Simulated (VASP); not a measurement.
# KScS2 (chalcopyrite type (invented)) (I-42d) in VASP: a series of runs, part 2 of 2

VASP 6.6.1. The steps go on from the part before.

## 4. Single point, PBEsol

This run uses another cell than the first one, of 28.63 Å³/atom.

Contents of INCAR:

```
  PREC = Accurate
  ENCUT = 520
  EDIFF = 1E-7
  ISMEAR = 0
  SIGMA = 0.02
  LREAL = False
  LASPH = True
  NELM = 100
  ALGO = Normal
  ISIF = 2
  LWAVE = False
  LCHARG = False
  GGA = PS
  NBANDS = 42
```

Contents of KPOINTS:

```
Automatic mesh
0
Gamma
  6 6 6
```

Contents of POSCAR:

```
KScS2
1.0
   -3.5182372235      3.5182372235      4.6261559229
    3.5182372235     -3.5182372235      4.6261559229
    3.5182372235      3.5182372235     -4.6261559229
K Sc S
2 2 4
Direct
    0.0000000000      0.0000000000      0.0000000000
    0.7500000000      0.2500000000      0.5000000000
    0.5000000000      0.5000000000      0.0000000000
    0.2500000000      0.7500000000      0.5000000000
    0.3750000000      0.7957489206      0.9207489206
    0.8750000000      0.4542510794      0.0792510794
    0.2042510794      0.1250000000      0.5792510794
    0.5457489206      0.6250000000      0.4207489206
```

Potentials or basis: VASP PAW PBE potentials, release 64 (K_sv, Sc_sv, S).

Command:

```console
> cat potpaw_PBE.64/K_sv/POTCAR potpaw_PBE.64/Sc_sv/POTCAR potpaw_PBE.64/S/POTCAR > POTCAR
> mpirun -np 1 vasp_std > vasp.out
```

OUTCAR:

```text
PREC = Accurate
   ENCUT = 520
   EDIFF = 1E-7
   ISMEAR = 0
   LREAL = False
   LASPH = True
   NELM = 100
   ISIF = 2
   GGA = PS

 ion  position               nearest neighbor table
   1  0.000  0.000  0.000-   7 3.13   5 3.13   6 3.13   8 3.13
   2  0.750  0.250  0.500-   6 3.13   7 3.13   8 3.13   5 3.13
   3  0.500  0.500  0.000-   6 2.42   7 2.42   5 2.42   8 2.42
   4  0.250  0.750  0.500-   6 2.42   7 2.42   5 2.42   8 2.42
[... 1298 lines left out ...]
  -------------------------------------------------------------------------------------
  Total        0.2317393      0.2317393      0.1215396      0.0000000      0.0000000      0.0000000
  in kB        1.6209882      1.6209882      0.8501547      0.0000000      0.0000000      0.0000000
  external PRESSURE =       1.3640437 kB  Pullay stress =       0.0000000 kB

 VOLUME and BASIS-vectors are now :
 -----------------------------------------------------------------------------
  energy-cutoff  :      520.00
  volume of cell :      229.05
      direct lattice vectors                 reciprocal lattice vectors
    -3.518237223  3.518237223  4.626155923     0.000000000  0.142116625  0.108081095
     3.518237223 -3.518237223  4.626155923     0.142116625  0.000000000  0.108081095
     3.518237223  3.518237223 -4.626155923     0.142116625  0.142116625  0.000000000

 POSITION                                       TOTAL-FORCE (eV/Angst)
 -----------------------------------------------------------------------------------
      0.00000      0.00000      0.00000        -0.000000      0.000000     -0.000000
      0.00000      3.51824      2.31308        -0.000000      0.000000     -0.000000
      0.00000      0.00000      4.62616        -0.000000      0.000000      0.000000
      3.51824      0.00000      2.31308        -0.000000      0.000000     -0.000000
      4.71971      1.75912      1.15654         0.020699      0.000000     -0.000000
     -1.20147      1.75912      5.78269        -0.020699      0.000000      0.000000
      1.75912      2.31677     -1.15654        -0.000000     -0.020699      0.000000
      1.75912      1.20147      3.46962        -0.000000      0.020699     -0.000000
 -----------------------------------------------------------------------------------
    total drift:                                0.000000      0.000000      0.000000

  FREE ENERGIE OF THE ION-ELECTRON SYSTEM (eV)
  ---------------------------------------------------
  free  energy   TOTEN  =       -45.7470780224 eV

  energy  without entropy=      -45.7470780224  energy(sigma->0) =      -45.74707802
```

OSZICAR:

```text
N       E                     dE             d eps       ncg     rms          rms(c)
DAV:   1     0.864655329077E+03    0.86466E+03   -0.26932E+04  2520   0.140E+03
DAV:   2     0.713570436688E+02   -0.79330E+03   -0.77231E+03  2864   0.458E+02
DAV:   3    -0.440357262921E+02   -0.11539E+03   -0.11092E+03  4150   0.168E+02
DAV:   4    -0.511775466913E+02   -0.71418E+01   -0.71145E+01  4168   0.435E+01
DAV:   5    -0.515235077104E+02   -0.34596E+00   -0.34553E+00  4496   0.906E+00    0.151E+01
DAV:   6    -0.457830034314E+02    0.57405E+01   -0.17984E+01  3848   0.274E+01    0.749E+00
DAV:   7    -0.457591320563E+02    0.23871E-01   -0.15464E+00  3872   0.588E+00    0.519E+00
DAV:   8    -0.457399263551E+02    0.19206E-01   -0.20749E-01  4192   0.209E+00    0.111E+00
DAV:   9    -0.457452811654E+02   -0.53548E-02   -0.26778E-02  4000   0.774E-01    0.488E-01
DAV:  10    -0.457461975291E+02   -0.91636E-03   -0.23842E-03  4520   0.217E-01    0.279E-01
DAV:  11    -0.457469028465E+02   -0.70532E-03   -0.90887E-04  3504   0.129E-01    0.744E-02
DAV:  12    -0.457470707599E+02   -0.16791E-03   -0.27784E-04  3944   0.891E-02    0.573E-02
DAV:  13    -0.457470768513E+02   -0.60915E-05   -0.37058E-05  4096   0.330E-02    0.306E-02
DAV:  14    -0.457470777303E+02   -0.87897E-06   -0.49081E-06  3584   0.110E-02    0.277E-03
DAV:  15    -0.457470778950E+02   -0.16473E-06   -0.37766E-07  2928   0.373E-03    0.156E-03
DAV:  16    -0.457470780544E+02   -0.15936E-06   -0.13235E-07  2344   0.232E-03    0.873E-04
DAV:  17    -0.457470780224E+02    0.31977E-07   -0.26579E-08  1936   0.183E-03
   1 F= -.45747078E+02 E0= -.45747078E+02  d E =-.104377E-20
```

Wall time 6.4 min (1 thread of Intel Xeon Platinum 8488C (Sapphire Rapids), shared host); peak memory 0.55 GiB.

Results:

| Item | Value |
| --- | --- |
| Free energy | -45.7471 eV |
| Pressure | 0.1 GPa |
| Largest force | 0.021 eV/Å |
| Band gap on the k mesh | 3.06 eV (least direct gap 3.19 eV) |

Forces on the atoms (eV/Å):
```
K    0.000  0.000  0.000
K    0.000  0.000  0.000
Sc   0.000  0.000  0.000
Sc   0.000  0.000  0.000
S    0.021  0.000  0.000
S   -0.021  0.000  0.000
S    0.000 -0.021  0.000
S    0.000  0.021  0.000
```

Caveat: the PAW data sets were made with another functional, which shifts forces and pressure a little. A k mesh can miss the band edges.

## 5. The runs side by side

```csv
cell,k mesh,smearing,gap on the mesh (eV),pressure (GPa),largest force (eV/Å)
"a = 6.765 Å, angles 117.0, 117.0, 95.3°, 8 atoms",4 × 4 × 4,gaussian 0.1 eV,3.00,0.0,-
"a = 6.780 Å, angles 117.5, 117.5, 94.4°, 8 atoms",4 × 4 × 4,gaussian 0.01 eV,3.05,0.2,0.02
"a = 6.794 Å, angles 117.6, 117.6, 94.2°, 8 atoms",6 × 6 × 6,gaussian 0.02 eV,3.06,0.1,0.02
```

Alike in all rows: task single point; level PBEsol; potentials or basis VASP PAW PBE potentials, release 64 (K_sv, Sc_sv, S); no spin polarisation; cutoff (eV) 520.

Caveats: the PAW data sets were made with another functional, which shifts forces and pressure a little.

Absolute energies hang on the potentials; compare differences alone.
